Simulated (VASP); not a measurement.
An input for the unnamed code (written as the equivalent of a VASP run, and not itself run):

Unnamed-code input:
```yaml
crystal:
  lattice:
    - [1.8842710, -4.9712514, 0.0000000]
    - [1.8842710, 4.9712514, 0.0000000]
    - [0.0000000, 0.0000000, 3.7573717]
  atoms:
    - { symbol: Zr, position: [0.6450963, 0.3549037, 0.2500000] }
    - { symbol: Zr, position: [0.3549037, 0.6450963, 0.7500000] }
    - { symbol: Si, position: [0.9218510, 0.0781490, 0.2500000] }
    - { symbol: Si, position: [0.0781490, 0.9218510, 0.7500000] }
kpoints:
  mp_grid: { grid: [8, 8, 7] }
hamiltonian:
  xc: r2scan
  pseudopotentials: { kind: paw }
scf:
  occupations: { method: methfessel_paxton, width: 0.1 }
  max_iter: 100
relax:
  max_steps: 60
  f_tol: 0.02
  cell: {}
output: { forces: true, stress: true, eigenvalues: true }
```

**Question.** Translate this input to VASP (INCAR, KPOINTS, POSCAR, choice of POTCAR).

**Answer.** One answer among several that fit: 
### POSCAR
```
ZrSi
1
    1.8842709715    -4.9712514212     0.0000000000
    1.8842709715     4.9712514212     0.0000000000
    0.0000000000     0.0000000000     3.7573717313
Zr Si
2 2
Direct
  0.6450963060   0.3549036940   0.2500000000
  0.3549036940   0.6450963060   0.7500000000
  0.9218509555   0.0781490445   0.2500000000
  0.0781490445   0.9218509555   0.7500000000
```

**INCAR**
```
SYSTEM = ZrSi
PREC = Accurate
ENCUT = 400
EDIFF = 1E-6
NELM = 100
ALGO = Normal
LREAL = .FALSE.
LASPH = .TRUE.
ISMEAR = 1
SIGMA = 0.1
METAGGA = R2SCAN
LMIXTAU = .TRUE.
LMAXMIX = 4
LWAVE = .FALSE.
LCHARG = .FALSE.
IBRION = 2
ISIF = 3
NSW = 60
EDIFFG = -0.02
```

**KPOINTS**
```
kpoints
0
gamma
  8 8 7
0 0 0
```

POTCAR, in this order: Zr_sv Si (PBE.64 set). Program: vasp_std.

Limits of the translation: each code has its own PAW files, so the cut-off isn't converted (ENCUT is set for VASP's; basis.ecutwfc is left out, and the unnamed code then takes the one that its files recommend); the unnamed code stops its SCF on the density residual and VASP on the energy change (EDIFF).

The structure comes from a computed database's ZrSi entry (Cmcm); how it stands against other phases isn't given here. This run relaxes it. Symmetry was kept, so distortions that lower it aren't found. The start is the result of an earlier pass.
